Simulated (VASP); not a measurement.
**CsPbCl3 with LDA: from relaxation to properties**

What structure does CsPbCl3 take at this level, and what are its properties? The steps: full relaxation (LDA), second relaxation, single point with fields (LDA), band structure (LDA), density of states (LDA), core-level energies (LDA), bands along the symmetry lines (LDA + SOC), field gradients at the nuclei (LDA) and dielectric tensor and Born charges (LDA). The start is a cell from a database of measured crystal structures.

Calculated with VASP 6.6.1; LDA; plane waves and PAW (Pb_d, Cs_sv, Cl), in the first sound run; inputs show where later runs differ.

## 1. The starting structure

Before any relaxation, the start is as follows. The structure is cubic, space group Pm-3m (No. 221). The conventional cell has a = 5.605 Å, b = 5.605 Å, c = 5.605 Å, α = 90.00°, β = 90.00°, γ = 90.00°. Pb has 6 Cl at 2.80 Å nearest. Nearest to Cs lie 12 Cl at 3.96 Å. Cl has 2 Pb at 2.80 Å and 4 Cs at 3.96 Å nearest. Farther neighbours and most contacts between anions are not listed.

Coordinates:

```cif
data_structure
_symmetry_space_group_name_H-M 'P 1'
_symmetry_Int_Tables_number 1
_cell_length_a 5.6050
_cell_length_b 5.6050
_cell_length_c 5.6050
_cell_angle_alpha 90.000
_cell_angle_beta 90.000
_cell_angle_gamma 90.000
_cell_volume 176.09
loop_
_atom_site_label
_atom_site_type_symbol
_atom_site_fract_x
_atom_site_fract_y
_atom_site_fract_z
_atom_site_occupancy
Pb1 Pb 0.50000 0.50000 0.50000 1
Cs2 Cs 0.00000 0.00000 0.00000 1
Cl3 Cl 0.50000 0.00000 0.50000 1
Cl4 Cl 0.00000 0.50000 0.50000 1
Cl5 Cl 0.50000 0.50000 0.00000 1
```

## 2. Full relaxation (LDA)

The start need not lie at this functional's minimum. ISIF = 3 frees volume, shape and positions, and EDIFFG sets the threshold on forces and stress at which the search stops. LDA, the lowest rung, knows the local density alone.

INCAR reads:

```
SYSTEM = CsPbCl3
PREC = Accurate
ENCUT = 400
EDIFF = 1E-06
NELM = 100
ISMEAR = -1
SIGMA = 0.05
LREAL = .FALSE.
ALGO = Normal
GGA = CA
NBANDS = 28
LORBIT = 11
LWAVE = .FALSE.
LCHARG = .FALSE.
KPAR = 2
IBRION = 2
NSW = 60
ISIF = 3
EDIFFG = -0.01
```

POSCAR reads:

```
CsPbCl3
1.0
    5.6050000000      0.0000000000      0.0000000000
    0.0000000000      5.6050000000      0.0000000000
    0.0000000000      0.0000000000      5.6050000000
Pb Cs Cl
1 1 3
Direct
    0.5000000000      0.5000000000      0.5000000000
    0.0000000000      0.0000000000      0.0000000000
    0.5000000000      0.0000000000      0.5000000000
    0.0000000000      0.5000000000      0.5000000000
    0.5000000000      0.5000000000      0.0000000000
```

KPOINTS reads:

```
Automatic mesh
0
Gamma
4 4 4
0 0 0
```

PAW data sets: Pb_d, Cs_sv and Cl (LDA family, release 64).

Command:

```bash
$ mpirun -np 2 vasp_std
```

The program printed:

```text
[banner, memory and clock lines left out]
running    2 mpi-ranks, on    1 nodes
 distrk:  each k-point on    1 cores,    2 groups
 distr:  one band on    1 cores,    1 groups

 POSCAR found type information on POSCAR PbCsCl
 POSCAR found :  3 types and       5 ions
 LDA part: xc-table for (Slater(with rela. corr.)+CA(PZ))
 , standard interpolation
 POSCAR, INCAR and KPOINTS ok, starting setup
 FFT: planning ... GRIDC
 FFT: planning ... GRID_SOFT
 FFT: planning ... GRID
 WAVECAR not read
 entering main loop
       N       E                     dE             d eps       ncg     rms          rms(c)
DAV:   1     0.372787485320E+03    0.37279E+03   -0.17133E+04   560   0.119E+03
DAV:   2     0.216406562594E+02   -0.35115E+03   -0.33990E+03   700   0.305E+02
DAV:   3    -0.185593517806E+02   -0.40200E+02   -0.39743E+02   672   0.112E+02
DAV:   4    -0.201571956238E+02   -0.15978E+01   -0.15938E+01   776   0.286E+01
DAV:   5    -0.201985346431E+02   -0.41339E-01   -0.41328E-01   716   0.373E+00    0.522E+00
DAV:   6    -0.194425833422E+02    0.75595E+00   -0.14908E+00   752   0.128E+01    0.340E+00
DAV:   7    -0.193852303218E+02    0.57353E-01   -0.48616E-01   820   0.401E+00    0.166E+00
DAV:   8    -0.193804014318E+02    0.48289E-02   -0.66378E-02   824   0.197E+00    0.249E-01
DAV:   9    -0.193776395802E+02    0.27619E-02   -0.13969E-02   816   0.916E-01    0.107E-01
DAV:  10    -0.193777268274E+02   -0.87247E-04   -0.13971E-03   752   0.249E-01    0.305E-02
DAV:  11    -0.193777116429E+02    0.15185E-04   -0.13825E-04   772   0.780E-02    0.956E-03
DAV:  12    -0.193777107209E+02    0.92197E-06   -0.23031E-05   772   0.512E-02    0.774E-03
DAV:  13    -0.193777098983E+02    0.82260E-06   -0.36280E-06   604   0.105E-02
   1 F= -.19377710E+02 E0= -.19377710E+02  d E =-.193777E+02
 curvature:   0.00 expect dE= 0.000E+00 dE for cont linesearch  0.000E+00
 trial: gam= 0.00000 g(F)=  0.000E+00 g(S)=  0.436E-01 ort = 0.000E+00 (trialstep = 0.100E+01)
 search vector abs. value=  0.436E-01
 bond charge predicted
       N       E                     dE             d eps       ncg     rms          rms(c)
DAV:   1    -0.198629287155E+02   -0.48522E+00   -0.11777E+01   760   0.345E+01    0.396E+00
DAV:   2    -0.194618696581E+02    0.40106E+00   -0.89446E-01   744   0.971E+00    0.123E+00
DAV:   3    -0.194049919858E+02    0.56878E-01   -0.21583E-01   724   0.485E+00    0.570E-01
DAV:   4    -0.194030475379E+02    0.19444E-02   -0.90692E-03   844   0.800E-01    0.247E-01
DAV:   5    -0.194027111229E+02    0.33642E-03   -0.11599E-03   724   0.307E-01    0.770E-02
DAV:   6    -0.194026950400E+02    0.16083E-04   -0.95164E-05   616   0.784E-02    0.155E-02
DAV:   7    -0.194026930745E+02    0.19655E-05   -0.59303E-06   664   0.260E-02    0.384E-03
DAV:   8    -0.194026931644E+02   -0.89842E-07   -0.21011E-06   612   0.814E-03
   2 F= -.19402693E+02 E0= -.19402693E+02  d E =-.249833E-01
 trial-energy change:   -0.024983  1 .order   -0.024641   -0.043558   -0.005723
 step:   1.1424(harm=  1.1513)  dis= 0.00000  next Energy=   -19.403102 (dE=-0.254E-01)
 bond charge predicted
       N       E                     dE             d eps       ncg     rms          rms(c)
DAV:   1    -0.194124661545E+02   -0.97731E-02   -0.24394E-01   756   0.518E+00    0.556E-01
DAV:   2    -0.194043703652E+02    0.80958E-02   -0.17983E-02   752   0.132E+00    0.176E-01
DAV:   3    -0.194031769162E+02    0.11934E-02   -0.44434E-03   728   0.691E-01    0.797E-02
DAV:   4    -0.194031378227E+02    0.39094E-04   -0.17343E-04   860   0.112E-01    0.376E-02
DAV:   5    -0.194031300397E+02    0.77830E-05   -0.23830E-05   740   0.459E-02    0.110E-02
DAV:   6    -0.194031296540E+02    0.38565E-06   -0.20892E-06   564   0.116E-02
   3 F= -.19403130E+02 E0= -.19403130E+02  d E =-.254198E-01
 curvature:  -0.57 expect dE=-0.161E-05 dE for cont linesearch -0.161E-05
 trial: gam=-0.00795 g(F)=  0.357E-66 g(S)=  0.280E-05 ort = 0.349E-03 (trialstep = 0.103E+01)
 search vector abs. value=  0.280E-09
 reached required accuracy - stopping structural energy minimisation
```

Run time: 49 s. Hardware: 2 MPI ranks of Intel Xeon Platinum 8488C (Sapphire Rapids), shared host; peak memory 0.41 GiB.

Lines that name or quote the potential files are left out of all logs, and their timing lines are given in words.

From OUTCAR (step 2):

```text
ion  position               nearest neighbor table
   1  0.500  0.500  0.500-   3 2.80   4 2.80   5 2.80   5 2.80   3 2.80   4 2.80
   2  0.000  0.000  0.000-
   3  0.500  0.000  0.500-   1 2.80   1 2.80
   4  0.000  0.500  0.500-   1 2.80   1 2.80
   5  0.500  0.500  0.000-   1 2.80   1 2.80

  LATTYP: Found a simple cubic cell.
 ALAT       =     5.6050000000

 Subroutine GETGRP returns: Found 48 space group operations
 (whereof 48 operations were pure point group operations)

The static configuration has the point symmetry O_h .

 Found     10 irreducible k-points:

   k-points           NKPTS =     10   k-points in BZ     NKDIM =     10   number of bands    NBANDS=     28

   dimension x,y,z NGX =    40 NGY =   40 NGZ =   40
   dimension x,y,z NGXF=    80 NGYF=   80 NGZF=   80

   ENCUT  =  400.0 eV  29.40 Ry    5.42 a.u.   9.14  9.14  9.14*2*pi/ulx,y,z

   NELECT =      44.0000    total number of electrons

 k-points in reciprocal lattice and weights: Automatic mesh
   0.00000000  0.00000000  0.00000000       0.016
   0.25000000  0.00000000  0.00000000       0.094
   0.50000000  0.00000000  0.00000000       0.047
   0.25000000  0.25000000  0.00000000       0.188
   0.50000000  0.25000000  0.00000000       0.188
   0.50000000  0.50000000  0.00000000       0.047
   0.25000000  0.25000000  0.25000000       0.125
   0.50000000  0.25000000  0.25000000       0.188
   0.50000000  0.50000000  0.25000000       0.094
   0.50000000  0.50000000  0.50000000       0.016

 average (electrostatic) potential at core
       1 -95.0801       2 -47.9431       3 -97.2580       4 -97.2580       5 -97.2580

 E-fermi :   2.8534

 k-point     1 :       0.0000    0.0000    0.0000
  band No.  band energies     occupation
    ...
     18      -0.8412      2.00000
     19      -0.8412      2.00000
     20      -0.7064      2.00000
     21      -0.7064      2.00000
     22      -0.7064      2.00000
     23       4.8595      0.00000
     24       5.8115      0.00000
     25       5.8115      0.00000
     26       6.8029      0.00000
     27       6.8029      0.00000
    ...

 k-point     2 :       0.2500    0.0000    0.0000
  band No.  band energies     occupation
    ...
     18      -0.8969      2.00000
     19      -0.8969      2.00000
     20      -0.7728      2.00000
     21      -0.7728      2.00000
     22      -0.5874      2.00000
     23       5.4421      0.00000
     24       6.2555      0.00000
     25       6.2628      0.00000
     26       6.6936      0.00000
     27       7.0313      0.00000
    ...

 k-point     3 :       0.5000    0.0000    0.0000
  band No.  band energies     occupation
    ...
     18      -0.9448      2.00000
     19      -0.9448      2.00000
     20      -0.8461      2.00000
     21      -0.8461      2.00000
     22       0.2769      2.00000
     23       4.8825      0.00000
     24       6.2889      0.00000
     25       6.8277      0.00000
     26       7.1935      0.00000
     27       7.1935      0.00000
    ...

  Total       -0.0098339     -0.0098339     -0.0098339      0.0000000      0.0000000      0.0000000
  in kB       -0.0932071     -0.0932071     -0.0932071      0.0000000      0.0000000      0.0000000
  external PRESSURE =      -0.0932071 kB  Pullay stress =       0.0000000 kB

  energy-cutoff  :      400.00
  volume of cell :      169.04
      direct lattice vectors                 reciprocal lattice vectors
     5.529210197  0.000000000  0.000000000     0.180857657 -0.000000000 -0.000000000
     0.000000000  5.529210197  0.000000000    -0.000000000  0.180857657  0.000000000
     0.000000000 -0.000000000  5.529210197     0.000000000 -0.000000000  0.180857657

 POSITION                                       TOTAL-FORCE (eV/Angst)
 -----------------------------------------------------------------------------------
      2.76461      2.76461      2.76461         0.000000      0.000000      0.000000
      0.00000      0.00000      0.00000        -0.000000     -0.000000      0.000000
      2.76461      0.00000      2.76461        -0.000000     -0.000000      0.000000
      0.00000      2.76461      2.76461        -0.000000     -0.000000      0.000000
      2.76461      2.76461      0.00000        -0.000000     -0.000000      0.000000
 -----------------------------------------------------------------------------------
    total drift:                                0.000000      0.000000     -0.000000

  FREE ENERGIE OF THE ION-ELECTRON SYSTEM (eV)
  ---------------------------------------------------
  free  energy   TOTEN  =       -19.4031296540 eV

  energy  without entropy=      -19.4031296309  energy(sigma->0) =      -19.40312964

 reached required accuracy - stopping structural energy minimisation

 total charge
# of ion       s       p       d       tot
------------------------------------------
    1        1.517   0.482   9.863  11.862
    2        1.833   4.686   0.015   6.533
    3        1.598   3.501   0.000   5.098
    4        1.598   3.501   0.000   5.098
    5        1.598   3.501   0.000   5.098
--------------------------------------------------
tot          8.143  15.669   9.877  33.690

[... 3 further parts left out ...]
```

The gap is read on the k-mesh alone, so it is an upper bound where the band edges lie off the mesh. The run keeps the 48 symmetry operations of its start, so it cannot find a distortion of lower symmetry.

Step by step:

| step | energy less that of the first step (eV) | largest force (eV/Å) | pressure (GPa) | volume (Å³) |
| --- | --- | --- | --- | --- |
| 1 | 0.0000 | 0.0000 | -1.12 | 176.09 |
| 2 | -0.0250 | 0.0000 | -0.15 | 169.91 |
| 3 | -0.0254 | 0.0000 | -0.01 | 169.04 |

| conventional cell, symmetrised | before | after | change |
| --- | --- | --- | --- |
| a (Å) | 5.605 | 5.529 | -1.4 % |
| b (Å) | 5.605 | 5.529 | -1.4 % |
| c (Å) | 5.605 | 5.529 | -1.4 % |
| volume (Å³/atom) | 35.22 | 33.81 | -4.0 % |

Final coordinates:

```xyz
5
Lattice="5.5292 0.0000 0.0000 0.0000 5.5292 0.0000 0.0000 0.0000 5.5292" Properties=species:S:1:pos:R:3 pbc="T T T"
Pb    2.7646    2.7646    2.7646
Cs    0.0000    0.0000    0.0000
Cl    2.7646    0.0000    2.7646
Cl    0.0000    2.7646    2.7646
Cl    2.7646    2.7646    0.0000
```

This step gave:

- electrons: 44
- bands: 28
- irreducible k-points: 10
- symmetry operations: 48
- free energy (TOTEN): -19.40 eV
- Fermi energy: 2.853 eV
- pressure: -0.009321 GPa
- metallic: no
- valence top at k: 0.5, 0.5, 0.5
- conduction bottom at k: 0.5, 0.5, 0.5
- least direct gap at k: 0.5, 0.5, 0.5
- SCF cycles over all ionic steps: 27
- gap on the k-mesh: 1.515 eV
- least direct gap on the k-mesh: 1.515 eV

It ends with forces that vanish by symmetry and a pressure of -0.01 GPa. The volume lies -4.0 % from that of the database's start, which holds the thermal and zero-point expansion of its experiment. LDA is known to overbind.

## 3. Second relaxation

The basis stayed that of the start cell while the cell moved. A rerun from the cell reached resets it; the error of the finite cutoff stays.

INCAR is that of step 2.

Changes to POSCAR since step 2:

```diff
@@ -2,5 +2,5 @@
 1.0
-    5.6050000000      0.0000000000      0.0000000000
-    0.0000000000      5.6050000000      0.0000000000
-    0.0000000000      0.0000000000      5.6050000000
+    5.5292101966      0.0000000000      0.0000000000
+    0.0000000000      5.5292101966      0.0000000000
+    0.0000000000      0.0000000000      5.5292101966
 Pb Cs Cl
```

KPOINTS is that of step 2.

Command:

```bash
$ mpirun -np 2 vasp_std
```

The program printed:

```text
[... set-up lines as in an earlier step ...]
 entering main loop
       N       E                     dE             d eps       ncg     rms          rms(c)
DAV:   1     0.371387555141E+03    0.37139E+03   -0.17205E+04   560   0.119E+03
DAV:   2     0.198605656267E+02   -0.35153E+03   -0.34023E+03   684   0.309E+02
DAV:   3    -0.186935244768E+02   -0.38554E+02   -0.38316E+02   684   0.111E+02
DAV:   4    -0.201254499976E+02   -0.14319E+01   -0.14259E+01   768   0.280E+01
DAV:   5    -0.201571305148E+02   -0.31681E-01   -0.31663E-01   728   0.340E+00    0.564E+00
DAV:   6    -0.194589187544E+02    0.69821E+00   -0.13793E+00   760   0.122E+01    0.363E+00
DAV:   7    -0.194066288488E+02    0.52290E-01   -0.45494E-01   812   0.407E+00    0.169E+00
DAV:   8    -0.194026363741E+02    0.39925E-02   -0.61676E-02   820   0.196E+00    0.234E-01
DAV:   9    -0.194005410487E+02    0.20953E-02   -0.11439E-02   820   0.885E-01    0.105E-01
DAV:  10    -0.194005735696E+02   -0.32521E-04   -0.10622E-03   732   0.224E-01    0.279E-02
DAV:  11    -0.194005765461E+02   -0.29765E-05   -0.76150E-05   712   0.580E-02    0.836E-03
DAV:  12    -0.194005755470E+02    0.99904E-06   -0.14872E-05   776   0.453E-02    0.522E-03
DAV:  13    -0.194005754508E+02    0.96215E-07   -0.18099E-06   444   0.958E-03
   1 F= -.19400575E+02 E0= -.19400575E+02  d E =-.194006E+02
 curvature:   0.00 expect dE= 0.000E+00 dE for cont linesearch  0.000E+00
 trial: gam= 0.00000 g(F)=  0.000E+00 g(S)=  0.367E-05 ort = 0.000E+00 (trialstep = 0.100E+01)
 search vector abs. value=  0.367E-05
 reached required accuracy - stopping structural energy minimisation
```

Wall time 16 s (2 MPI ranks); peak memory 0.37 GiB; 32 s of CPU time.

From OUTCAR (step 3):

```text
  LATTYP: Found a simple cubic cell.
 ALAT       =     5.5292101966

The static configuration has the point symmetry O_h .

 Found     10 irreducible k-points:

   dimension x,y,z NGX =    36 NGY =   36 NGZ =   36
   dimension x,y,z NGXF=    72 NGYF=   72 NGZF=   72

   ENCUT  =  400.0 eV  29.40 Ry    5.42 a.u.   9.02  9.02  9.02*2*pi/ulx,y,z

   NELECT =      44.0000    total number of electrons

 E-fermi :   2.8530

 k-point     1 :       0.0000    0.0000    0.0000
  band No.  band energies     occupation
    ...
     18      -0.8415      2.00000
     19      -0.8415      2.00000
     20      -0.7066      2.00000
     21      -0.7066      2.00000
     22      -0.7066      2.00000
     23       4.8595      0.00000
     24       5.8116      0.00000
     25       5.8116      0.00000
     26       6.8029      0.00000
     27       6.8029      0.00000
    ...

 k-point     2 :       0.2500    0.0000    0.0000
  band No.  band energies     occupation
    ...
     18      -0.8972      2.00000
     19      -0.8972      2.00000
     20      -0.7730      2.00000
     21      -0.7730      2.00000
     22      -0.5878      2.00000
     23       5.4421      0.00000
     24       6.2555      0.00000
     25       6.2629      0.00000
     26       6.6932      0.00000
     27       7.0220      0.00000
    ...

  Total       -0.0112600     -0.0112600     -0.0112600     -0.0000000     -0.0000000      0.0000000
  in kB       -0.1067230     -0.1067230     -0.1067230     -0.0000000     -0.0000000      0.0000000
  external PRESSURE =      -0.1067230 kB  Pullay stress =       0.0000000 kB

  energy-cutoff  :      400.00
  volume of cell :      169.04
      direct lattice vectors                 reciprocal lattice vectors
     5.529210197  0.000000000  0.000000000     0.180857657  0.000000000  0.000000000
     0.000000000  5.529210197  0.000000000     0.000000000  0.180857657  0.000000000
     0.000000000  0.000000000  5.529210197     0.000000000  0.000000000  0.180857657

 POSITION                                       TOTAL-FORCE (eV/Angst)
 -----------------------------------------------------------------------------------
      2.76461      2.76461      2.76461         0.000000      0.000000      0.000000
      0.00000      0.00000      0.00000         0.000000      0.000000      0.000000
      2.76461      0.00000      2.76461         0.000000      0.000000      0.000000
      0.00000      2.76461      2.76461         0.000000      0.000000      0.000000
      2.76461      2.76461      0.00000         0.000000      0.000000      0.000000
 -----------------------------------------------------------------------------------
    total drift:                                0.000000      0.000000      0.000000

  FREE ENERGIE OF THE ION-ELECTRON SYSTEM (eV)
  ---------------------------------------------------
  free  energy   TOTEN  =       -19.4005754508 eV

  energy  without entropy=      -19.4005754278  energy(sigma->0) =      -19.40057544

 total charge
# of ion       s       p       d       tot
------------------------------------------
    1        1.517   0.482   9.863  11.862
    2        1.834   4.686   0.015   6.534
    3        1.598   3.500   0.000   5.098
    4        1.598   3.500   0.000   5.098
    5        1.598   3.500   0.000   5.098
--------------------------------------------------
tot          8.144  15.668   9.877  33.688

[... 4 parts as in an earlier step ...]

[... 6 further parts left out ...]
```

Little changed from the start: no atom moved by 0.005 Å and no cell edge by 0.1 %.

Numbers from this step:

```yaml
pressure: -0.01067 GPa
scf_cycles_over_all_ionic_steps: 13
```

It ends with forces that vanish by symmetry and a pressure of -0.01 GPa. The volume moved by under 0.01 %: the run met its threshold at the first step.

(Part 1 of 4 ends here.)

[Lines on the potential files, build, host, timing and source positions are cut from VASP's logs without a mark.]

[Logs are printed without paths, hosts, clocks, repeated set-up lines and the standing remarks that a program may print on its own settings, such as how far it seeks lower states.]

[Hosts, paths, dates, database ids (printed as entryN), source tags and the programs' standing remarks are cut or masked in the printed files.]

[A measured line is paired with the nearest computed mode of its activity, which favours agreement.]

[In band tables of VASP the shares of atoms and orbitals are scaled to a sum of 1 inside the atoms' spheres.]
